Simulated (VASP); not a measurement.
A convergence study with VASP on InSb (zinc blende): one setting is varied, all else stays as given below, so the limit is that of these other settings.

```
CELL_PARAMETERS angstrom
      0.00000     3.24000     3.24000
      3.24000     0.00000     3.24000
      3.24000     3.24000     0.00000
ATOMIC_POSITIONS crystal
  In 0.00000 0.00000 0.00000
  Sb 0.25000 0.25000 0.25000
```

These are PBEsol GGA, VASP's PBE PAW potentials (set 64) (plane waves; VASP) values and carry that method's errors. The tightest run used: 550 eV cut-off, 12×12×12 Monkhorst-Pack mesh, Gaussian smearing of 0.050 eV, potentials In_d Sb.

```
setting     E (eV/atom)  pressure (GPa)  irreducible k-points
----------  -----------  --------------  --------------------
1×1×1 mesh       3.4660           57.67                     1
2×2×2 mesh      -3.7760            1.02                     2
3×3×3 mesh      -3.6018            2.51                     4
4×4×4 mesh      -3.8466            0.81                    10
5×5×5 mesh      -3.8196            1.02                    10
```

Q: These are the cheaper rows. Estimate the results at 12×12×12 mesh, and how far the last row shown lies from them.

A: 
```csv
quantity,tightest run,last row shown is off by
E (eV/atom),-3.8489,0.0293
pressure (GPa),0.82,0.20
```

The compound is InSb in the zinc blende structure. The cell was not relaxed at this level.
